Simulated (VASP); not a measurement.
# Si4Cl in VASP: further runs

Runs on Si4Cl. Level: PBEsol. Tasks: single point.

All numbers are computed with VASP 6.6.1; they aren't measurements. Logs are shortened: lines on timing, memory, paths and dates and some standing lists are left out, and cuts for length are marked.

**1. The cell of the first run**

The cell holds a slab with vacuum, 10 atoms: a = 3.802 Å, b = 3.802 Å, c = 34.400 Å, α = 90.00°, β = 90.00°, γ = 120.00°.

**2. Single point, PBEsol**

Contents of INCAR:

```
  ALGO = Normal
  EDIFF = 1E-7
  ENCUT = 520
  GGA = PS
  ISIF = 2
  ISMEAR = 0
  LASPH = T
  LCHARG = F
  LREAL = F
  LWAVE = F
  NBANDS = 34
  NELM = 100
  PREC = Accurate
  SIGMA = 0.01
```

Contents of KPOINTS:

```
k-points
0
Gamma
  6 6 1
```

Contents of POSCAR:

```
Si4Cl
1.0
    3.8018939593      0.0000000000      0.0000000000
   -1.9009469797      3.2925367513      0.0000000000
    0.0000000000      0.0000000000     34.4000000000
Si Cl
8 2
Direct
    0.3333333333      0.6666666667      0.3514831519
    0.9999999999      1.0000000001      0.3742075687
    0.9999999999      1.0000000001      0.4425839313
    0.6666666666      0.3333333334      0.4658360527
    0.6666666666      0.3333333334      0.5341639473
    0.3333333333      0.6666666667      0.5574160687
    0.3333333333      0.6666666667      0.6257924313
    0.9999999999      1.0000000001      0.6485168481
    0.3333333333      0.6666666667      0.2914945588
    0.9999999999      1.0000000001      0.7085054412
```

Potentials or basis: VASP PAW PBE potentials, release 64 (Si, Cl).

Launch:

```bash
$ cat potpaw_PBE.64/Si/POTCAR potpaw_PBE.64/Cl/POTCAR > POTCAR
$ mpirun -np 1 vasp_std > vasp.out
```

OUTCAR:

```text
EDIFF = 1E-7
   ENCUT = 520
   GGA = PS
   ISIF = 2
   ISMEAR = 0
   LASPH = T
   LREAL = F
   NELM = 100
   PREC = Accurate

 ion  position               nearest neighbor table
   1  0.333  0.667  0.351-   9 2.06   2 2.33   2 2.33   2 2.33
   2  1.000  0.000  0.374-   1 2.33   1 2.33   1 2.33   3 2.35
   3  1.000  0.000  0.443-   4 2.34   4 2.34   4 2.34   2 2.35
   4  0.667  0.333  0.466-   3 2.34   3 2.34   3 2.34   5 2.35
   5  0.667  0.333  0.534-   6 2.34   6 2.34   6 2.34   4 2.35
   6  0.333  0.667  0.557-   5 2.34   5 2.34   5 2.34   7 2.35
   7  0.333  0.667  0.626-   8 2.33   8 2.33   8 2.33   6 2.35
   8  1.000  0.000  0.649-  10 2.06   7 2.33   7 2.33   7 2.33
   9  0.333  0.667  0.291-   1 2.06
  10  1.000  0.000  0.709-   8 2.06

  LATTYP: Found a hexagonal cell.
 ALAT       =     3.8018939593
 C/A-ratio  =     9.0481219014

  Lattice vectors:

 A1 = (   3.8018939593,   0.0000000000,   0.0000000000)
 A2 = (  -1.9009469797,   3.2925367513,   0.0000000000)
 A3 = (   0.0000000000,   0.0000000000,  34.4000000000)

Analysis of symmetry for initial positions (statically):
=====================================================================
 Subroutine PRICEL returns:
 Original cell was already a primitive cell.

 Routine SETGRP: Setting up the symmetry group for a
 hexagonal supercell.

 Subroutine GETGRP returns: Found 12 space group operations
 (whereof  6 operations were pure point group operations)
 out of a pool of 24 trial point group operations.

The static configuration has the point symmetry C_3v.
 The point group associated with its full space group is D_3d.

Analysis of symmetry for dynamics (positions and initial velocities):
=====================================================================
 Subroutine PRICEL returns:
 Original cell was already a primitive cell.

 Routine SETGRP: Setting up the symmetry group for a
 hexagonal supercell.

 Subroutine GETGRP returns: Found 12 space group operations
 (whereof  6 operations were pure point group operations)
 out of a pool of 24 trial point group operations.

The dynamic configuration has the point symmetry C_3v.
 The point group associated with its full space group is D_3d.

 Subroutine INISYM returns: Found 12 space group operations
 (whereof  6 operations are pure point group operations),
 and found     1 'primitive' translations

----------------------------------------------------------------------------------------

                                     Primitive cell

  volume of cell :     430.6149

  direct lattice vectors                    reciprocal lattice vectors
     3.801893959  0.000000000  0.000000000     0.263026799  0.151858593  0.000000000
    -1.900946980  3.292536751  0.000000000     0.000000000  0.303717187  0.000000000
     0.000000000  0.000000000 34.400000000     0.000000000  0.000000000  0.029069767

  length of vectors
     3.801893959  3.801893959 34.400000000     0.303717187  0.303717187  0.029069767

  position of ions in fractional coordinates (direct lattice)
     0.333333333  0.666666667  0.351483152
     1.000000000  0.000000000  0.374207569
     1.000000000  0.000000000  0.442583931
     0.666666667  0.333333333  0.465836053
     0.666666667  0.333333333  0.534163947
     0.333333333  0.666666667  0.557416069
     0.333333333  0.666666667  0.625792431
     1.000000000  0.000000000  0.648516848
     0.333333333  0.666666667  0.291494559
     1.000000000  0.000000000  0.708505441

  ion indices of the primitive-cell ions
   primitive index   ion index
                 1           1
                 2           2
                 3           3
                 4           4
                 5           5
                 6           6
                 7           7
                 8           8
                 9           9
                10          10

----------------------------------------------------------------------------------------

 KPOINTS: k-points

Automatic generation of k-mesh.
 Grid dimensions read from file:
 generate k-points for:    6    6    1

 Generating k-lattice:

  Cartesian coordinates                     Fractional coordinates (reciprocal lattice)
     0.043837800  0.025309766  0.000000000     0.166666667 -0.000000000  0.000000000
     0.000000000  0.050619531  0.000000000     0.000000000  0.166666667  0.000000000
     0.000000000  0.000000000  0.029069767     0.000000000  0.000000000  1.000000000

  Length of vectors
     0.050619531  0.050619531  0.029069767

  Shift w.r.t. Gamma in fractional coordinates (k-lattice)
     0.000000000  0.000000000  0.000000000

 Subroutine IBZKPT returns following result:
 ===========================================

 Found      7 irreducible k-points:

 Following reciprocal coordinates:
            Coordinates               Weight
  0.000000  0.000000  0.000000      1.000000
  0.166667  0.000000  0.000000      6.000000
  0.333333  0.000000  0.000000      6.000000
  0.500000  0.000000  0.000000      3.000000
  0.166667  0.166667  0.000000      6.000000
  0.333333  0.166667  0.000000     12.000000
  0.333333  0.333333  0.000000      2.000000
   k-points           NKPTS =      7   k-points in BZ     NKDIM =      7   number of bands    NBANDS=     34
   number of dos      NEDOS =    301   number of ions     NIONS =     10
   total plane-waves  NPLWV = 200704
   dimension x,y,z NGX =    28 NGY =   28 NGZ =  256
   dimension x,y,z NGXF=    56 NGYF=   56 NGZF=  512
   ions per type =               8   2
   NGX,Y,Z   is equivalent  to a cutoff of  12.24, 12.24, 12.37 a.u.
   NGXF,Y,Z  is equivalent  to a cutoff of  24.49, 24.49, 24.74 a.u.
 SYSTEM =  unknown system
   PREC   = accura    normal or accurate (medium, high low for compatibility)
   ISTART =      0    job   : 0-new  1-cont  2-samecut
   ICHARG =      2    charge: 1-file 2-atom 10-const
   ISPIN  =      1    spin polarized calculation?
   LNONCOLLINEAR =      F non collinear calculations
   LSORBIT =      F    spin-orbit coupling
   LASPH  =      T    aspherical Exc in radial PAW
   ENCUT  =  520.0 eV  38.22 Ry    6.18 a.u.   7.07  7.07 63.96*2*pi/ulx,y,z
   NELM   =    100;   NELMIN=  2; NELMDL= -5     # of ELM steps
   EDIFF  = 0.1E-06   stopping-criterion for ELM
   LREAL  =      F    real-space projection
   EDIFFG = 0.1E-05   stopping-criterion for IOM
   NSW    =      0    number of steps for IOM
   IBRION =     -1    ionic relax: 0-MD 1-quasi-New 2-CG
   NFREE  =      0    steps in history (QN), initial steepest desc. (CG)
   ISIF   =      2    stress and relaxation
   ISYM   =      2    0-nonsym 1-usesym 2-fastsym
   POTIM  = 0.5000    time-step for ionic-motion
   TEBEG  =    0.0;   TEEND  =   0.0 temperature during run
   PSTRESS=    0.0 pullay stress
   NELECT =      46.0000    total number of electrons
   NUPDOWN=      -1.0000    fix difference up-down
   EMIN   =  10.00;   EMAX   =-10.00  energy-range for DOS
   EFERMI =   0.00;   METHOD = LEGACY
   ISMEAR =     0;   SIGMA  =   0.01  broadening in eV -4-tet -1-fermi 0-gaus
   EFERMI_NEDOS =   21; number of points for ismear=-14 and -15
   IALGO  =     38    algorithm
   IMIX   =      4    mixing-type and parameters
     AMIX     =   0.40;   BMIX     =  1.00
     AMIX_MAG =   1.60;   BMIX_MAG =  1.00
  volume/ion in A,a.u.               =      43.06       290.59
  Fermi-wavevector in a.u.,A,eV,Ry     =   0.776779  1.467900  8.209570  0.603386
  Thomas-Fermi vector in A             =   1.879329
   LORBIT       =      0    0 simple, 1 ext, 2 COOP (PROOUT), +10 PAW based schemes
   GGA     = PS    functional components
   LHFCALC =     F    Hartree Fock is set to
   AEXX    =    0.0000 exact exchange contribution
   IVDW    =     0    specifies the selected vdW correction
   LEPSILON=     F    determine dielectric tensor
   LRPA    =     F    only Hartree local field effects (RPA)
 non-spin polarized calculation
 Gauss-broadening in eV      SIGMA  =   0.01
  energy-cutoff  :      520.00
  volume of cell :      430.61
 maximum number of plane-waves:     11637
   NGX = 15   NGY = 15   NGZ =127

 number of electron      45.9999999 magnetization

 Free energy of the ion-electron system (eV)
  ---------------------------------------------------
  ext. energy  EPLUGINS =         0.00000000
  ---------------------------------------------------
  free energy    TOTEN  =       -52.55620766 eV

  energy without entropy =      -52.55620766  energy(sigma->0) =      -52.55620766

 E-fermi :  -0.4203     XC(G=0):  -4.7840

 val. band max:       -0.4944521516   @ k =   0.0000   0.0000   0.0000
 cond. band min:       0.2232350483   @ k =   0.5000   0.0000   0.0000
 fundamental gap:      0.7176872000
 Fermi energy:        -0.4203393430

 k-point     1 :       0.0000    0.0000    0.0000
  band No.  band energies     occupation
      1     -16.4036      2.00000
      2     -16.4035      2.00000
      3     -12.4452      2.00000
      4     -11.9171      2.00000
      5     -11.1819      2.00000
      6     -10.5437      2.00000
[... 26 lines left out ...]
     33       2.8754      0.00000
     34       3.0012      0.00000

 k-point     2 :       0.1667    0.0000    0.0000
  band No.  band energies     occupation
      1     -16.3384      2.00000
      2     -16.3384      2.00000
      3     -12.1182      2.00000
      4     -11.6013      2.00000
      5     -10.8774      2.00000
      6     -10.2309      2.00000
[... 26 lines left out ...]
     33       3.7411      0.00000
     34       3.8763      0.00000
[... 146 lines left out ...]
     33       3.9728      0.00000
     34       4.7981      0.00000

 k-point     7 :       0.3333    0.3333    0.0000
  band No.  band energies     occupation
      1     -16.0997      2.00000
      2     -16.0997      2.00000
      3      -9.2576      2.00000
      4      -9.2373      2.00000
      5      -9.2373      2.00000
      6      -8.3815      2.00000
[... 26 lines left out ...]
     33       5.4677      0.00000
     34       5.5439      0.00000

------------------------ aborting loop because EDIFF is reached ----------------------------------------

  FORCE on cell =-STRESS in cart. coord.  units (eV):
  Direction    XX          YY          ZZ          XY          YZ          ZX
  --------------------------------------------------------------------------------------
  -------------------------------------------------------------------------------------
  Total        3.2379492      3.2379492     -0.1428801     -0.0000000      0.0000000     -0.0000000
  in kB       12.0473505     12.0473505     -0.5316101     -0.0000000      0.0000000     -0.0000000
  external PRESSURE =       7.8543636 kB  Pullay stress =       0.0000000 kB

 VOLUME and BASIS-vectors are now :
 -----------------------------------------------------------------------------
  energy-cutoff  :      520.00
  volume of cell :      430.61
      direct lattice vectors                 reciprocal lattice vectors
     3.801893959  0.000000000  0.000000000     0.263026799  0.151858593  0.000000000
    -1.900946980  3.292536751  0.000000000     0.000000000  0.303717187  0.000000000
     0.000000000  0.000000000 34.400000000     0.000000000  0.000000000  0.029069767

 POSITION                                       TOTAL-FORCE (eV/Angst)
 -----------------------------------------------------------------------------------
     -0.00000      2.19502     12.09102        -0.000000     -0.000000     -0.048314
      3.80189      0.00000     12.87274        -0.000000      0.000000      0.022501
      3.80189      0.00000     15.22489         0.000000     -0.000000      0.000328
      1.90095      1.09751     16.02476        -0.000000     -0.000000      0.013877
      1.90095      1.09751     18.37524        -0.000000     -0.000000     -0.013877
     -0.00000      2.19502     19.17511        -0.000000      0.000000     -0.000328
     -0.00000      2.19502     21.52726         0.000000     -0.000000     -0.022501
      3.80189      0.00000     22.30898         0.000000      0.000000      0.048314
     -0.00000      2.19502     10.02741         0.000000     -0.000000      0.025961
      3.80189      0.00000     24.37259        -0.000000     -0.000000     -0.025961
 -----------------------------------------------------------------------------------
    total drift:                                0.000001     -0.000001      0.000001

  FREE ENERGIE OF THE ION-ELECTRON SYSTEM (eV)
  ---------------------------------------------------
  free  energy   TOTEN  =       -52.5562076581 eV

  energy  without entropy=      -52.5562076581  energy(sigma->0) =      -52.55620766
```

It took 3.9 min on 1 thread of Intel Xeon Platinum 8259CL at 2.50GHz (Skylake/Cascade Lake), shared host; peak memory 0.5 GiB.

What came out:

```yaml
Free_energy: -52.5562 eV
Largest_force: 0.048 eV/Å
Band_gap_on_the_k_mesh: 0.72 eV (least direct gap 1.62 eV)
```

Forces on the atoms (eV/Å):
```
Si   0.000  0.000 -0.048
Si   0.000  0.000  0.023
Si   0.000  0.000  0.000
Si   0.000  0.000  0.014
Si   0.000  0.000 -0.014
Si   0.000  0.000  0.000
Si   0.000  0.000 -0.023
Si   0.000  0.000  0.048
Cl   0.000  0.000  0.026
Cl   0.000  0.000 -0.026
```

Caveat: there is no dipole correction, which matters where the two faces differ; the PAW data sets were made with another functional, which shifts forces and pressure a little.

**3. Single point, PBEsol**

This run uses another cell than the first one.

Contents of INCAR:

```
  PREC = Accurate
  ENCUT = 520
  EDIFF = 1E-6
  ISMEAR = 0
  SIGMA = 0.01
  LREAL = F
  LASPH = T
  NELM = 100
  ALGO = Normal
  ISIF = 2
  LWAVE = F
  LCHARG = T
  GGA = PS
  LELF = T
  LVHAR = T
  NBANDS = 34
```

Contents of KPOINTS:

```
Automatic mesh
0
Gamma
  6 6 1
```

Contents of POSCAR:

```
Si4Cl
1.0
    3.8402969286      0.0000000000      0.0000000000
   -1.9201484643      3.3257946983      0.0000000000
    0.0000000000      0.0000000000     34.3000000000
Si Cl
8 2
Direct
    0.3333333333      0.6666666667      0.3519459018
    0.9999999999      1.0000000001      0.3743099966
    0.9999999999      1.0000000001      0.4429132906
    0.6666666666      0.3333333334      0.4657401661
    0.6666666666      0.3333333334      0.5342598339
    0.3333333333      0.6666666667      0.5570867094
    0.3333333333      0.6666666667      0.6256900034
    0.9999999999      1.0000000001      0.6480540982
    0.3333333333      0.6666666667      0.2917413467
    0.9999999999      1.0000000001      0.7082586533
```

Potentials or basis: VASP PAW PBE potentials, release 64 (Si, Cl).

Launch:

```bash
$ cat potpaw_PBE.64/Si/POTCAR potpaw_PBE.64/Cl/POTCAR > POTCAR
$ mpirun -np 1 vasp_std > vasp.out
```

Wall time 5.2 min (1 thread of Intel Xeon Platinum 8259CL at 2.50GHz (Skylake/Cascade Lake), shared host); peak memory 0.52 GiB.

Results (log left out):

- Free energy: -52.5974 eV
- Largest force: 0.035 eV/Å
- Band gap on the k mesh: 0.72 eV (least direct gap 1.51 eV)

Forces on the atoms (eV/Å):
```
Si   0.000  0.000 -0.035
Si   0.000  0.000 -0.002
Si   0.000  0.000  0.004
Si   0.000  0.000  0.003
Si   0.000  0.000 -0.003
Si   0.000  0.000 -0.004
Si   0.000  0.000  0.002
Si   0.000  0.000  0.035
Cl   0.000  0.000  0.023
Cl   0.000  0.000 -0.023
```

Levels at points of the mesh, in eV from the valence-band top:
```
           k point  band 20  band 21  band 22  band 23  band 24  band 25  band 26  band 27
(0.00, 0.00, 0.00)    -0.25    -0.25     0.00     0.00     1.51     1.59     1.99     2.25
(0.50, 0.00, 0.00)    -2.04    -1.73    -1.39    -1.13     0.72     1.15     1.20     1.77
```

Caveat: there is no dipole correction, which matters where the two faces differ; the PAW data sets were made with another functional, which shifts forces and pressure a little.
